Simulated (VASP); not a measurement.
These are PBEsol GGA, VASP's PBE PAW potentials (set 64) (plane waves; VASP) values and carry that method's errors.

Input for VASP

### KPOINTS
```
k-points along high-symmetry lines
10
Line-mode
Reciprocal
  0.000000   0.000000   0.000000 ! GAMMA
  0.000000   0.000000   0.500000 ! X

  0.000000   0.000000   0.500000 ! X
  0.250000   0.250000   0.250000 ! P

  0.250000   0.250000   0.250000 ! P
  0.000000   0.500000   0.000000 ! N

  0.000000   0.500000   0.000000 ! N
  0.000000   0.000000   0.000000 ! GAMMA

  0.000000   0.000000   0.000000 ! GAMMA
  0.500000   0.500000  -0.500000 ! M

  0.500000   0.500000  -0.500000 ! M
  0.294950   0.705050  -0.294950 ! S

 -0.294950   0.294950   0.294950 ! S_0
  0.000000   0.000000   0.000000 ! GAMMA

  0.000000   0.000000   0.500000 ! X
 -0.089901   0.089901   0.500000 ! R

  0.500000   0.500000  -0.089901 ! G
  0.500000   0.500000  -0.500000 ! M
```

**INCAR**
```
SYSTEM = La(PPd)2
ALGO = Normal   ! blocked Davidson
NELM = 100
LMAXMIX = 6
SIGMA = 0.05   ! width (eV)
GGA = PS   ! PBEsol
LREAL = .FALSE.
ISMEAR = 0
LASPH = .TRUE.
LWAVE = .FALSE.
LORBIT = 11   ! lm-projected
ENCUT = 400
ICHARG = 11
PREC = Accurate
LCHARG = .FALSE.
EDIFF = 1E-7   ! SCF stop (eV)
```

POSCAR:
```
La(PPd)2
1
   -2.0782074920     2.0782074920     4.9367291078
    2.0782074920    -2.0782074920     4.9367291078
    2.0782074920     2.0782074920    -4.9367291078
La P Pd
1 2 2
Direct
  1.0000000000   1.0000000000   0.0000000000
  0.3858701086   0.3858701086   1.0000000000
  0.6141298914   0.6141298914   1.0000000000
  0.7500000000   0.2500000000   0.5000000000
  0.2500000000   0.7500000000   0.5000000000
```

POTCAR, in this order: La P Pd (PBE.64 set). Program: vasp_std. Read from the step before: CHGCAR.

Output

**OSZICAR**
```
       N       E                     dE             d eps       ncg     rms          rms(c)
DAV:   1     0.303815541284E+03    0.30382E+03   -0.14453E+04  4448   0.186E+03
DAV:   2     0.344254836226E+02   -0.26939E+03   -0.26366E+03  4976   0.337E+02
DAV:   3    -0.266684441896E+02   -0.61094E+02   -0.60088E+02  7192   0.129E+02
DAV:   4    -0.333500928756E+02   -0.66816E+01   -0.62158E+01  7368   0.499E+01
DAV:   5    -0.336320225193E+02   -0.28193E+00   -0.28149E+00  6320   0.901E+00
DAV:   6    -0.336470148726E+02   -0.14992E-01   -0.14992E-01  7528   0.218E+00
DAV:   7    -0.336476136213E+02   -0.59875E-03   -0.59873E-03  6432   0.383E-01
DAV:   8    -0.336476594543E+02   -0.45833E-04   -0.45833E-04  7440   0.131E-01
DAV:   9    -0.336476615653E+02   -0.21110E-05   -0.21116E-05  6328   0.216E-02
DAV:  10    -0.336476617968E+02   -0.23151E-06   -0.23049E-06  6824   0.930E-03
DAV:  11    -0.336476618064E+02   -0.95943E-08   -0.85542E-08  4616   0.139E-03
   1 F= -.33647662E+02 E0= -.33646967E+02  d E =-.138970E-02
```

### OUTCAR
```
 val. band max:       10.4997290971   @ k =   0.0000   0.1111   0.0000

 cond. band min:      10.5688703561   @ k =  -0.0655   0.0655   0.0655



 k-point     1 :       0.0000    0.0000    0.0000
  band No.  band energies     occupation
      1     -21.7486      2.00000
      2      -5.6763      2.00000
      3      -5.5103      2.00000
      4      -5.5103      2.00000
      5      -2.6644      2.00000
      6       0.4969      2.00000
      7       3.0918      2.00000
      8       5.1421      2.00000
      9       5.1421      2.00000
     10       5.6687      2.00000
     11       6.8195      2.00000
     12       6.8195      2.00000
     13       6.9130      2.00000
     14       7.4460      2.00000
     15       7.5184      2.00000
     16       8.3011      2.00000
     17       8.5064      2.00000
     18       8.5064      2.00000
     19       9.3405      2.00000
     20       9.4688      2.00000
     21      10.1097      2.00000
     22      10.1097      2.00000
     23      12.7882      0.00000
     24      13.0132      0.00000

 k-point     2 :       0.0000    0.0000    0.0556
  band No.  band energies     occupation
      1     -21.7470      2.00000
      2      -5.6728      2.00000
      3      -5.5505      2.00000
      4      -5.5210      2.00000
      5      -2.5872      2.00000
      6       0.4956      2.00000
      7       3.1429      2.00000
      8       5.0323      2.00000
      9       5.1723      2.00000
     10       5.7287      2.00000
     11       6.5801      2.00000
     12       6.7518      2.00000
     13       7.1713      2.00000
     14       7.4246      2.00000
     15       7.4939      2.00000
     16       8.2437      2.00000
     17       8.3567      2.00000
     18       8.5337      2.00000
     19       9.3316      2.00000
     20       9.4416      2.00000
     21       9.9531      2.00000
     22      10.3665      2.00000
     23      12.8270      0.00000
     24      13.0168      0.00000

...
```

The density is held fixed in this step, so its total energy and stress have no physical meaning.

The structure comes from a computed database's LaPd2P2 entry (I4/mmm); how it stands against other phases isn't given here. It was relaxed first. The electron count is odd and the run is not spin-polarised, which forces a metal.
